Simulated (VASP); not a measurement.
# Zn2SeS (P1) in VASP: single point with PBE

Aim: the single point of Zn2SeS with PBE.

All numbers are computed with VASP 6.6.1; they aren't measurements. Logs are shortened: lines on timing, memory, paths and dates and some standing lists are left out, and cuts for length are marked.

**1. The cell of the first run**

The typed cell holds 4 atoms: a = 6.790 Å, b = 6.758 Å, c = 6.774 Å, α = 32.83°, β = 34.23°, γ = 33.54°.

The cell was built by a generator and needn't be a form met in nature.

**2. Single point, PBE (shear_xy strain +4.9%)**

Contents of INCAR:

```
PREC = Accurate
ENCUT = 520
EDIFF = 1E-6
ISMEAR = -1
SIGMA = 0.02
LREAL = False
LASPH = True
NELM = 100
ALGO = Normal
ISIF = 2
LWAVE = False
LCHARG = False
GGA = PE
NBANDS = 26
```

Contents of KPOINTS:

```
Automatic mesh
0
Gamma
  8 8 8
```

Contents of POSCAR:

```
Zn2SeS
1.0
    1.9817295268      1.1762615261      6.3872668778
   -1.9261143274      1.0799331751      6.3872668778
   -0.0556151994     -2.2561947012      6.3872668778
S Se Zn
1 1 2
Direct
    0.0037779159     -0.0046272925     -0.0002094474
    0.5059351069      0.4948597986      0.5008936561
    0.6242820021      0.6332142917      0.6282389883
    0.1160049750      0.1265532021      0.1210768030
```

Potentials or basis: VASP PAW PBE potentials, release 64 (S, Se, Zn).

Run with:

```
cat potpaw_PBE.64/S/POTCAR potpaw_PBE.64/Se/POTCAR potpaw_PBE.64/Zn/POTCAR > POTCAR
mpirun -np 1 vasp_std > vasp.out
```

OUTCAR:

```text
PREC = Accurate
   ENCUT = 520
   EDIFF = 1E-6
   ISMEAR = -1
   LREAL = False
   LASPH = True
   NELM = 100
   ISIF = 2
   GGA = PE

 ion  position               nearest neighbor table
   1  0.004  0.995  1.000-   4 2.33   3 2.35   3 2.37   3 2.39
   2  0.506  0.495  0.501-   4 2.41   4 2.42   4 2.43   3 2.45
   3  0.624  0.633  0.628-   1 2.35   1 2.37   1 2.39   2 2.45
   4  0.116  0.127  0.121-   1 2.33   2 2.41   2 2.42   2 2.43

  LATTYP: Found a triclinic cell.
 ALAT       =     3.9090309208
 B/A-ratio  =     1.0211117107
 C/A-ratio  =     1.7288699622
 COS(alpha) =     0.0080566946
 COS(beta)  =     0.2809794656
 COS(gamma) =     0.5314493214

  Lattice vectors:

 A1 = (  -3.9078438542,  -0.0963283510,   0.0000000000)
 A2 = (  -2.0373447262,  -3.4324562273,   0.0000000000)
 A3 = (  -1.9261143274,   1.0799331751,   6.3872668778)

Analysis of symmetry for initial positions (statically):
=====================================================================
 Subroutine PRICEL returns:
 Original cell was already a primitive cell.

 Routine SETGRP: Setting up the symmetry group for a
 triclinic supercell.

 Subroutine GETGRP returns: Found  1 space group operations
 (whereof  1 operations were pure point group operations)
 out of a pool of  2 trial point group operations.

The static configuration has the point symmetry C_1 .

Analysis of symmetry for dynamics (positions and initial velocities):
=====================================================================
 Subroutine PRICEL returns:
 Original cell was already a primitive cell.

 Routine SETGRP: Setting up the symmetry group for a
 triclinic supercell.

 Subroutine GETGRP returns: Found  1 space group operations
 (whereof  1 operations were pure point group operations)
 out of a pool of  2 trial point group operations.

The dynamic configuration has the point symmetry C_1 .

 Subroutine INISYM returns: Found  1 space group operations
 (whereof  1 operations are pure point group operations),
 and found     1 'primitive' translations

----------------------------------------------------------------------------------------

                                     Primitive cell

  volume of cell :      84.4221

  direct lattice vectors                    reciprocal lattice vectors
     1.981729527  1.176261526  6.387266878     0.252407131  0.141519551  0.052187162
    -1.926114327  1.079933175  6.387266878    -0.259695210  0.154142873  0.052187162
    -0.055615199 -2.256194701  6.387266878     0.007288079 -0.295662424  0.052187162

  length of vectors
     6.790288747  6.758206140  6.774266436     0.294041907  0.306472066  0.300321303

  position of ions in fractional coordinates (direct lattice)
     0.003777916  0.995372708  0.999790553
     0.505935107  0.494859799  0.500893656
     0.624282002  0.633214292  0.628238988
     0.116004975  0.126553202  0.121076803

  ion indices of the primitive-cell ions
   primitive index   ion index
                 1           1
                 2           2
                 3           3
                 4           4

----------------------------------------------------------------------------------------

 KPOINTS: Automatic mesh

Automatic generation of k-mesh.
 Grid dimensions read from file:
 generate k-points for:    8    8    8

 Generating k-lattice:

  Cartesian coordinates                     Fractional coordinates (reciprocal lattice)
     0.031550891  0.017689944  0.006523395     0.125000000  0.000000000 -0.000000000
    -0.032461901  0.019267859  0.006523395     0.000000000  0.125000000 -0.000000000
     0.000911010 -0.036957803  0.006523395     0.000000000 -0.000000000  0.125000000

  Length of vectors
     0.036755238  0.038309008  0.037540163

  Shift w.r.t. Gamma in fractional coordinates (k-lattice)
     0.000000000  0.000000000  0.000000000

 Subroutine IBZKPT returns following result:
 ===========================================

 Found    260 irreducible k-points:

 Following reciprocal coordinates:
            Coordinates               Weight
  0.000000  0.000000  0.000000      1.000000
  0.125000  0.000000 -0.000000      2.000000
  0.250000  0.000000 -0.000000      2.000000
  0.375000  0.000000 -0.000000      2.000000
  0.500000  0.000000 -0.000000      1.000000
 -0.000000  0.125000 -0.000000      2.000000
[... 16 lines left out ...]
  0.125000  0.375000 -0.000000      2.000000
  0.250000  0.375000 -0.000000      2.000000
 [... further k-points ...]
   k-points           NKPTS =    260   k-points in BZ     NKDIM =    260   number of bands    NBANDS=     26
   number of dos      NEDOS =    301   number of ions     NIONS =      4
   total plane-waves  NPLWV = 135000
   dimension x,y,z NGX =    54 NGY =   50 NGZ =   50
   dimension x,y,z NGXF=   108 NGYF=  100 NGZF=  100
   ions per type =               1   1   2
   NGX,Y,Z   is equivalent  to a cutoff of  13.22, 12.30, 12.27 a.u.
   NGXF,Y,Z  is equivalent  to a cutoff of  26.44, 24.60, 24.54 a.u.
 SYSTEM =  unknown system
   PREC   = accura    normal or accurate (medium, high low for compatibility)
   ISTART =      0    job   : 0-new  1-cont  2-samecut
   ICHARG =      2    charge: 1-file 2-atom 10-const
   ISPIN  =      1    spin polarized calculation?
   LNONCOLLINEAR =      F non collinear calculations
   LSORBIT =      F    spin-orbit coupling
   LASPH  =      T    aspherical Exc in radial PAW
   ENCUT  =  520.0 eV  38.22 Ry    6.18 a.u.  12.63 12.57 12.60*2*pi/ulx,y,z
   NELM   =    100;   NELMIN=  2; NELMDL= -5     # of ELM steps
   EDIFF  = 0.1E-05   stopping-criterion for ELM
   LREAL  =      F    real-space projection
   EDIFFG = 0.1E-04   stopping-criterion for IOM
   NSW    =      0    number of steps for IOM
   IBRION =     -1    ionic relax: 0-MD 1-quasi-New 2-CG
   NFREE  =      0    steps in history (QN), initial steepest desc. (CG)
   ISIF   =      2    stress and relaxation
   ISYM   =      2    0-nonsym 1-usesym 2-fastsym
   POTIM  = 0.5000    time-step for ionic-motion
   TEBEG  =    0.0;   TEEND  =   0.0 temperature during run
   PSTRESS=    0.0 pullay stress
   NELECT =      36.0000    total number of electrons
   NUPDOWN=      -1.0000    fix difference up-down
   EMIN   =  10.00;   EMAX   =-10.00  energy-range for DOS
   EFERMI =   0.00;   METHOD = LEGACY
   ISMEAR =    -1;   SIGMA  =   0.02  broadening in eV -4-tet -1-fermi 0-gaus
   EFERMI_NEDOS =   21; number of points for ismear=-14 and -15
   IALGO  =     38    algorithm
   IMIX   =      4    mixing-type and parameters
     AMIX     =   0.40;   BMIX     =  1.00
     AMIX_MAG =   1.60;   BMIX_MAG =  1.00
  volume/ion in A,a.u.               =      21.11       142.43
  Fermi-wavevector in a.u.,A,eV,Ry     =   1.232226  2.328569 20.658819  1.518380
  Thomas-Fermi vector in A             =   2.367004
   LORBIT       =      0    0 simple, 1 ext, 2 COOP (PROOUT), +10 PAW based schemes
   GGA     = PE    functional components
   LHFCALC =     F    Hartree Fock is set to
   AEXX    =    0.0000 exact exchange contribution
   IVDW    =     0    specifies the selected vdW correction
   LEPSILON=     F    determine dielectric tensor
   LRPA    =     F    only Hartree local field effects (RPA)
 non-spin polarized calculation
  energy-cutoff  :      520.00
  volume of cell :       84.42
 maximum number of plane-waves:      2292
 NGX is ok and might be reduce to    54
   NGX = 25   NGY = 25   NGZ = 25

 number of electron      35.9999999 magnetization

 Free energy of the ion-electron system (eV)
  ---------------------------------------------------
  ext. energy  EPLUGINS =         0.00000000
  ---------------------------------------------------
  free energy    TOTEN  =       -12.78867306 eV

  energy without entropy =      -12.78867306  energy(sigma->0) =      -12.78867306

 E-fermi :   2.5844     XC(G=0):  -9.4994

 val. band max:        2.1917041718   @ k =   0.0000   0.0000   0.0000
 cond. band min:       3.5225049253   @ k =   0.0000   0.0000   0.0000
 fundamental gap:      1.3308007536
 Fermi energy:         2.5843603412

 k-point     1 :       0.0000    0.0000    0.0000
  band No.  band energies     occupation
      1     -11.3346      2.00000
      2     -10.4696      2.00000
      3      -4.6277      2.00000
      4      -4.6078      2.00000
      5      -4.5813      2.00000
      6      -4.4352      2.00000
[... 18 lines left out ...]
     25       8.7724      0.00000
     26      10.6428      0.00000

 k-point     2 :       0.1250    0.0000   -0.0000
  band No.  band energies     occupation
      1     -11.2382      2.00000
      2     -10.4245      2.00000
      3      -4.6268      2.00000
      4      -4.5854      2.00000
      5      -4.5631      2.00000
      6      -4.4336      2.00000
[... 18 lines left out ...]
     25       9.1633      0.00000
     26      10.6327      0.00000

 k-point     3 :       0.2500    0.0000   -0.0000
  band No.  band energies     occupation
      1     -10.9780      2.00000
      2     -10.3239      2.00000
      3      -4.6146      2.00000
      4      -4.5298      2.00000
      5      -4.5082      2.00000
      6      -4.4331      2.00000
[... 18 lines left out ...]
     25      10.1382      0.00000
     26      10.2699      0.00000

 k-point     4 :       0.3750    0.0000   -0.0000
  band No.  band energies     occupation
      1     -10.6453      2.00000
      2     -10.2646      2.00000
      3      -4.5786      2.00000
      4      -4.4697      2.00000
      5      -4.4494      2.00000
      6      -4.3925      2.00000
[... 18 lines left out ...]
     25      10.5233      0.00000
     26      10.8964      0.00000
[... 496 lines left out ...]
      1     -10.5829      2.00000
      2     -10.1994      2.00000
      3      -4.5675      2.00000
      4      -4.4747      2.00000
      5      -4.4590      2.00000
      6      -4.3949      2.00000
[... 18 lines left out ...]
     25      10.4927      0.00000
     26      10.6403      0.00000

 k-point    23 :       0.1250    0.3750   -0.0000
  band No.  band energies     occupation
      1     -10.6894      2.00000
      2     -10.2324      2.00000
      3      -4.5711      2.00000
      4      -4.4949      2.00000
      5      -4.4749      2.00000
      6      -4.4140      2.00000
[... 18 lines left out ...]
     25       9.8833      0.00000
     26      11.2959      0.00000

 k-point    24 :       0.2500    0.3750   -0.0000
  band No.  band energies     occupation
      1     -10.7012      2.00000
      2     -10.2404      2.00000
      3      -4.5446      2.00000
      4      -4.5276      2.00000
      5      -4.4779      2.00000
      6      -4.4043      2.00000
[... 18 lines left out ...]
     25       9.4052      0.00000
     26      12.0121      0.00000

 [... further k-points ...]

------------------------ aborting loop because EDIFF is reached ----------------------------------------

  FORCE on cell =-STRESS in cart. coord.  units (eV):
  Direction    XX          YY          ZZ          XY          YZ          ZX
  --------------------------------------------------------------------------------------
  -------------------------------------------------------------------------------------
  Total        1.2357779      1.2979962      1.2619895     -0.9064165     -0.0012189      0.3053693
  in kB       23.4528091     24.6335984     23.9502572    -17.2021305     -0.0231332      5.7953517
  external PRESSURE =      24.0122216 kB  Pullay stress =       0.0000000 kB

 VOLUME and BASIS-vectors are now :
 -----------------------------------------------------------------------------
  energy-cutoff  :      520.00
  volume of cell :       84.42
      direct lattice vectors                 reciprocal lattice vectors
     1.981729527  1.176261526  6.387266878     0.252407131  0.141519551  0.052187162
    -1.926114327  1.079933175  6.387266878    -0.259695210  0.154142873  0.052187162
    -0.055615199 -2.256194701  6.387266878     0.007288079 -0.295662424  0.052187162

 POSITION                                       TOTAL-FORCE (eV/Angst)
 -----------------------------------------------------------------------------------
     -1.96532     -1.17634     12.76777         0.012862      0.000278     -0.023477
      0.02161     -0.00059      9.59169         0.013179     -0.000476      0.029070
     -0.01742      0.00072     12.04469        -0.012348     -0.000020      0.022920
     -0.02060     -0.00005      2.32263        -0.013693      0.000217     -0.028512
 -----------------------------------------------------------------------------------
    total drift:                                0.000022     -0.000046     -0.000034

  FREE ENERGIE OF THE ION-ELECTRON SYSTEM (eV)
  ---------------------------------------------------
  free  energy   TOTEN  =       -12.7886730581 eV

  energy  without entropy=      -12.7886730581  energy(sigma->0) =      -12.78867306
```

Run time: 22 min. Hardware: 1 thread of AMD EPYC 7R43 (Zen 3), shared host; peak memory 0.68 GiB.

What came out:

```
Free energy            : -12.7887 eV
Pressure               : 2.4 GPa
Largest force          : 0.032 eV/Å
Band gap on the k mesh : 1.33 eV, direct
```

Forces on the atoms (eV/Å):
```
S    0.013  0.000 -0.023
Se   0.013  0.000  0.029
Zn  -0.012  0.000  0.023
Zn  -0.014  0.000 -0.029
```

Levels at points of the mesh, in eV from the valence-band top:
| k point | band 16 | band 17 | band 18 | band 19 | band 20 | band 21 |
| --- | --- | --- | --- | --- | --- | --- |
| (0.00, 0.00, 0.00) | -0.34 | -0.27 | 0.00 | 1.33 | 2.67 | 5.55 |
| (0.50, 0.00, 0.00) | -2.67 | -2.03 | -1.33 | 3.85 | 4.27 | 5.25 |
| (0.00, 0.50, 0.00) | -2.57 | -2.41 | -1.78 | 3.23 | 3.60 | 5.43 |
| (0.50, 0.50, 0.00) | -2.52 | -1.16 | -1.08 | 2.60 | 2.87 | 3.46 |
| (0.00, 0.00, 0.50) | -2.62 | -2.22 | -1.56 | 3.54 | 3.93 | 5.34 |
| (0.50, 0.00, 0.50) | -2.47 | -1.27 | -1.18 | 2.37 | 2.73 | 3.41 |
| (0.00, 0.50, 0.50) | -2.37 | -1.15 | -0.88 | 2.80 | 2.86 | 3.68 |
| (0.50, 0.50, 0.50) | -1.05 | -0.53 | -0.22 | 2.54 | 3.06 | 6.09 |

A k mesh can miss the band edges.
